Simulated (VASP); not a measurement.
Computed with HSE06 screened hybrid, VASP's PBE PAW potentials (set 64) (plane waves; VASP).

A VASP calculation is set up with these files.

### KPOINTS
```
Automatic mesh
0
G
1 1 1
0 0 0
```

### INCAR
```
AEXX=0.25
ALGO=Normal
EDIFF=1E-5
ENCUT=400
GGA=PE
HFSCREEN=0.2
ISIF=0
ISMEAR=0
ISPIN=2
ISYM=0
LASPH=.TRUE.
LCHARG=.FALSE.
LHFCALC=.TRUE.
LMAXMIX=4
LORBIT=10
LREAL=Auto
LWAVE=.FALSE.
MAGMOM=71*0.0423
NELECT=287.0
NELM=50
NELMIN=4
NUPDOWN=3
PREC=Normal
PRECFOCK=Fast
SIGMA=0.05
SYSTEM=Ga35N36
```

File POSCAR:
```
Ga35N36
1
    4.8683178927    -8.4321738171     0.0000000000
    4.8683178927     8.4321738171     0.0000000000
    0.0000000000     0.0000000000    10.5562839806
Ga N
35 36
Direct
  0.2220980110   0.1112188971   0.2502275159
  0.1106334693   0.2219571866   0.9995931469
  0.2220483458   0.1109763927   0.7505136393
  0.1129849333   0.2225495681   0.5022460127
  0.2222176531   0.4444234736   0.2478071306
  0.1106905403   0.5553209720   0.9996030688
  0.2272873590   0.4466600288   0.7486721003
  0.1128318922   0.5568591120   0.5022989809
  0.2221267647   0.7775154230   0.2502085956
  0.1110742072   0.8888393226   0.0005535442
  0.2220136602   0.7771725756   0.7504077441
  0.1109752708   0.8887966903   0.5006065937
  0.5546132936   0.1106806242   0.2509855098
  0.4445437141   0.2219437096   0.9996007792
  0.5553348122   0.1106609272   0.7501817777
  0.4423427227   0.2226279969   0.5024780442
  0.5552296552   0.4443391964   0.2479353389
  0.4442044461   0.5553523339   0.9952181676
  0.5525007510   0.4466061659   0.7488224388
  0.5554485961   0.7777177276   0.2478118877
  0.4445130348   0.8890770090   0.9995464841
  0.5525659259   0.7719758962   0.7487642226
  0.4422914589   0.8861006479   0.5022982407
  0.8889779574   0.1107301439   0.2507853111
  0.7777429756   0.2221643504   0.0007205864
  0.8885747797   0.1108231533   0.7502184574
  0.7774044222   0.2220098268   0.4997843651
  0.8888825831   0.4450633903   0.2508423183
  0.7777312244   0.5552566030   0.9996164591
  0.8885026183   0.4438892910   0.7502691394
  0.7766519235   0.5571054366   0.5025318615
  0.8883362152   0.7775678225   0.2503185223
  0.7777900267   0.8891154202   0.9995421872
  0.8883912942   0.7773304065   0.7504809135
  0.7768004766   0.8863420525   0.5023816741
  0.2217062834   0.1105097955   0.4387459095
  0.1103547340   0.2206451841   0.1873536996
  0.2218822552   0.1105326411   0.9383870986
  0.1105311433   0.2214137619   0.6895116848
  0.1979996514   0.4322866941   0.4306951040
  0.1103101253   0.5563583381   0.1873475219
  0.2192853726   0.4428967739   0.9398106509
  0.1104631348   0.5551876406   0.6895550430
  0.2216212857   0.7776550223   0.4387392588
  0.1108222380   0.8887374737   0.1890467073
  0.2218342834   0.7778881030   0.9383503430
  0.1108537025   0.8885117793   0.6887095978
  0.5544739303   0.1105100690   0.4394787756
  0.4432328872   0.2206193385   0.1873456256
  0.5559512152   0.1112038103   0.9383690734
  0.4440181378   0.2213849944   0.6896599817
  0.5669230924   0.4324170804   0.4308780561
  0.4442657442   0.5555204094   0.1863076227
  0.5567002186   0.4429257181   0.9399100818
  0.4441722080   0.5551150260   0.7017648617
  0.5671913576   0.8013917739   0.4306693509
  0.4432844204   0.8893539622   0.1873421677
  0.5567545466   0.7802891181   0.9398799572
  0.4439915758   0.8886702589   0.6895307157
  0.8888037910   0.1105686994   0.4393540104
  0.7775047679   0.2221731270   0.1894787065
  0.8885542832   0.1112584027   0.9383962354
  0.7774758099   0.2218317761   0.6881946857
  0.8886821644   0.4449222930   0.4394055027
  0.7789221766   0.5564460941   0.1873561125
  0.8884882820   0.4438350444   0.9384461713
  0.7778292522   0.5552844085   0.6897269768
  0.8890386606   0.7778429558   0.4388643413
  0.7791108571   0.8894112352   0.1873242901
  0.8892814879   0.7779475101   0.9383803976
  0.7778739090   0.8888119125   0.6895959207
```

POTCAR, in this order: Ga N (PBE.64 set). Program: vasp_gam. Read from the step before: WAVECAR.

Output of the run:

OSZICAR:
```
       N       E                     dE             d eps       ncg     rms          rms(c)
DAV:   1    -0.509936553742E+03   -0.50994E+03   -0.22350E+01   741   0.123E+01    0.949E+00
DAV:   2    -0.510122220560E+03   -0.18567E+00   -0.83929E-01   855   0.172E+00    0.650E+00
DAV:   3    -0.510082071975E+03    0.40149E-01   -0.63541E-02   837   0.605E-01    0.378E+00
DAV:   4    -0.510062546968E+03    0.19525E-01   -0.16167E-02   843   0.245E-01    0.216E+00
DAV:   5    -0.510056176290E+03    0.63707E-02   -0.56026E-03   843   0.148E-01    0.119E+00
DAV:   6    -0.510053980736E+03    0.21956E-02   -0.11378E-03   834   0.802E-02    0.667E-01
DAV:   7    -0.510053201413E+03    0.77932E-03   -0.42058E-04   852   0.560E-02    0.369E-01
DAV:   8    -0.510052965704E+03    0.23571E-03   -0.19527E-04   870   0.347E-02    0.202E-01
DAV:   9    -0.510052890512E+03    0.75192E-04   -0.39181E-05   699   0.159E-02    0.112E-01
DAV:  10    -0.510052868827E+03    0.21684E-04   -0.21036E-05   537   0.111E-02    0.610E-02
DAV:  11    -0.510052864645E+03    0.41824E-05   -0.68000E-06   447   0.599E-03
   1 F= -.51005286E+03 E0= -.51005286E+03  d E =-.544746E-15  mag=     3.0000
```

### OUTCAR
```
------------------------ aborting loop because EDIFF is reached ----------------------------------------
  volume of cell :      866.68
      direct lattice vectors                 reciprocal lattice vectors
     4.868317893 -8.432173817  0.000000000     0.102704879 -0.059296690  0.000000000
     4.868317893  8.432173817  0.000000000     0.102704879  0.059296690  0.000000000
     0.000000000  0.000000000 10.556283981     0.000000000  0.000000000  0.094730305
  FREE ENERGIE OF THE ION-ELECTRON SYSTEM (eV)
  ---------------------------------------------------
  free  energy   TOTEN  =      -510.0528646450 eV

  energy  without entropy=     -510.0528646450  energy(sigma->0) =     -510.05286464

  exchange ACFDT corr.  =         0.00000000  see jH, gK, PRB 81, 115126

 total charge

# of ion       s       p       d       tot
------------------------------------------
    1        1.024   1.405   0.386   2.815
    2        1.026   1.419   0.392   2.837
    3        1.026   1.411   0.388   2.825
    4        1.032   1.431   0.393   2.856
    5        1.025   1.418   0.390   2.833
    6        1.026   1.418   0.392   2.836
    7        1.026   1.423   0.401   2.850
    8        1.032   1.431   0.393   2.856
    9        1.024   1.405   0.386   2.814
   10        1.024   1.404   0.386   2.814
   11        1.026   1.410   0.388   2.824
   12        1.026   1.407   0.387   2.821
   13        1.022   1.395   0.382   2.798
   14        1.026   1.418   0.392   2.836
   15        1.024   1.408   0.388   2.820
   16        1.032   1.431   0.393   2.856
   17        1.025   1.418   0.390   2.833
   18        1.014   1.377   0.377   2.769
   19        1.026   1.424   0.401   2.851
   20        1.025   1.419   0.390   2.834
   21        1.026   1.418   0.392   2.835
   22        1.026   1.423   0.401   2.850
   23        1.032   1.431   0.393   2.856
   24        1.022   1.395   0.382   2.799
   25        1.024   1.401   0.384   2.809
   26        1.024   1.408   0.388   2.820
   27        1.021   1.394   0.381   2.797
   28        1.022   1.394   0.382   2.798
   29        1.025   1.418   0.392   2.835
   30        1.024   1.408   0.388   2.820
   31        1.032   1.430   0.393   2.855
   32        1.024   1.404   0.386   2.814
   33        1.026   1.418   0.392   2.836
   34        1.026   1.410   0.388   2.824
   35        1.032   1.431   0.393   2.856
   36        1.237   2.457   0.000   3.694
   37        1.237   2.456   0.000   3.693
   38        1.236   2.457   0.000   3.694
   39        1.236   2.457   0.000   3.693
   40        1.265   2.355   0.000   3.620
   41        1.237   2.456   0.000   3.693
   42        1.238   2.457   0.000   3.695
   43        1.236   2.457   0.000   3.693
   44        1.237   2.457   0.000   3.693
   45        1.237   2.455   0.000   3.692
   46        1.236   2.457   0.000   3.694
   47        1.238   2.454   0.000   3.692
   48        1.246   2.429   0.000   3.675
   49        1.237   2.456   0.000   3.693
   50        1.236   2.458   0.000   3.694
   51        1.236   2.458   0.000   3.693
   52        1.265   2.354   0.000   3.620
   53        1.239   2.443   0.000   3.681
   54        1.238   2.457   0.000   3.695
   55        1.235   2.453   0.000   3.688
   56        1.265   2.355   0.000   3.620
   57        1.237   2.456   0.000   3.693
   58        1.238   2.457   0.000   3.695
   59        1.236   2.457   0.000   3.693
   60        1.246   2.430   0.000   3.675
   61        1.237   2.451   0.000   3.688
   62        1.236   2.459   0.000   3.695
   63        1.236   2.456   0.000   3.692
   64        1.246   2.429   0.000   3.675
   65        1.237   2.456   0.000   3.693
   66        1.236   2.458   0.000   3.695
   67        1.236   2.457   0.000   3.693
   68        1.237   2.457   0.000   3.693
   69        1.237   2.457   0.000   3.694
   70        1.236   2.457   0.000   3.693
   71        1.236   2.457   0.000   3.693
--------------------------------------------------
tot         80.526 137.489  13.629 231.644

 magnetization (x)

# of ion       s       p       d       tot
------------------------------------------
    1        0.009  -0.001  -0.000   0.009
    2        0.008  -0.001  -0.000   0.007
    3        0.009  -0.001  -0.000   0.008
    4       -0.000  -0.011   0.010  -0.001
    5        0.004  -0.012   0.008  -0.000
    6        0.008  -0.001  -0.000   0.007
    7        0.007   0.001   0.000   0.008
    8       -0.000  -0.011   0.010  -0.001
    9        0.009  -0.001  -0.000   0.009
   10        0.009  -0.001  -0.000   0.008
   11        0.009  -0.001  -0.000   0.008
   12        0.008  -0.002  -0.001   0.006
   13        0.010  -0.002  -0.001   0.007
   14        0.008  -0.001  -0.000   0.007
...
```
(Selected blocks of OUTCAR.)

The cell is charged, with a uniform compensating background. The supercell is sampled at Γ alone, which is coarse: total energies, pressure and levels can be off, energies of defects by several tenths of an eV.

The cell is a supercell with a defect, built from GaN (wurtzite): vac_Ga (a gallium vacancy), charge -2. NUPDOWN=3 holds the total moment at 3 μB. This is an excited high-spin state, not the ground state: the vacancy has one hole at this charge, so 1 μB is expected, and here the highest filled spin-up level (4.24 eV) lies above the lowest empty spin-down level (3.78 eV). The cell's shape comes from a PBE relaxation.
